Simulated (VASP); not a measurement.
Given:

```xyz
2
Lattice="0.0000 2.1244 2.1244 2.1244 0.0000 2.1244 2.1244 2.1244 0.0000" Properties=species:S:1:pos:R:3 pbc="T T T"
Ti     0.0000     0.0000     0.0000
N      2.1244     2.1244     2.1244
```

Method: PBE GGA, VASP's PBE PAW potentials (set 64) (plane waves; VASP 6.6.1). Settings: 600 eV cut-off, 14×14×14 Γ-centred mesh, first-order Methfessel-Paxton smearing of 0.10 eV, potentials Ti_sv N.

Each row applies one change to this cell, which was relaxed at other settings and keeps the small stress of the first row; at a fixed cut-off the stress holds a Pulay part, so it need not integrate to ΔE exactly. Stress is in GPa, positive when the cell is compressed.

```
change                                    ΔE (meV/atom)    σxx     σyy    σzz  largest shear component, with its sign (GPa)  largest force (eV/Å)
----------------------------------------  -------------  -----  ------  -----  --------------------------------------------  --------------------
none                                                0.0  -0.03   -0.03  -0.03                                          0.00                 0.000
isotropic strain of -1.0 %                          8.2   8.86    8.86   8.86                                          0.00                 0.000
isotropic strain of -3.0 %                         75.4  30.62   30.62  30.62                                          0.00                 0.000
isotropic strain of -1.5 %                         18.3  13.77   13.77  13.77                                          0.00                 0.000
isotropic strain of +0.5 %                          1.6  -4.04   -4.04  -4.04                                          0.00                 0.000
biaxial strain of +1.5 % in the xz plane            8.5  -9.55   -3.80  -9.55                                          0.00                 0.000
atom 1 (Ti) moved by 0.200 Å along y              104.6   0.62   17.62   0.62                                          0.00                 2.193
uniaxial strain of +4.0 % along y                  23.0  -4.60  -18.36  -4.60                                          0.00                 0.000
```

Failed runs are left out, and for metals the shear rows, which the mesh's noise covers.

The compound is TiN in the rock salt structure. The electron count is odd and the run is not spin-polarised, which forces a metal.
